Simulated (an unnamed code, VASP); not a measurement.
## PtI2Cl6 in VASP and in the unnamed code

```
Pt I Cl
1.0
     0.00000    5.08772    5.08772
     5.08772    0.00000    5.08772
     5.08772    5.08772    0.00000
Pt I Cl
1 2 6
Direct
  0.00000 0.00000 0.00000
  0.25000 0.25000 0.25000
  0.75000 0.75000 0.75000
  0.77000 0.23000 0.23000
  0.23000 0.77000 0.23000
  0.23000 0.77000 0.77000
  0.77000 0.23000 0.77000
  0.23000 0.23000 0.77000
  0.77000 0.77000 0.23000
```

The cell was built by a generator and needn't be a form met in nature.

Alike in both runs: task single point; functional PBE; k mesh 3 × 3 × 3; no spin polarisation.

|  | VASP | unnamed code |
| --- | --- | --- |
| version | VASP 6.6.1 | unnamed code |
| potentials or method | VASP PAW PBE potentials, release 64 (Pt, I, Cl) | PAW plane waves |
| plane-wave cutoff (eV) | 520 | 420 |
| occupations | fermi-dirac, width 0.1 eV | fermi-dirac |
| valence electrons in the cell | 66 | 94 |

```tsv
	VASP	unnamed code	unnamed code less VASP
gap on the k mesh at the Fermi level (eV)	none	none	-
pressure (GPa)	-1.1	-1.0	+0.15
rms of the force components (eV/Å)	0.092	0.074	-0.0182
```

Atom by atom the forces differ by 0.018 eV/Å (rms over components). A gap of «none» marks a metal or a gap that the smearing closes. The two sets of potentials don't hold the same shells in valence.

The runs have no spin-orbit coupling, so splittings on I, Pt are missing.

Cost of the runs:

- unnamed code: 2.9 s of wall time on 1 thread of an AMD EPYC 9R45 (Zen 5), started by `dft run input.yaml --threads 1 --pin off --max-ram 2560MiB --backend cpu --events-out ev --progress --plain --runs-dir out`.

Each time is that of a single run on a shared host, so it is rough. A run may also have computed things that aren't shown. The unnamed code was a development build. These times show the scale of the cost.
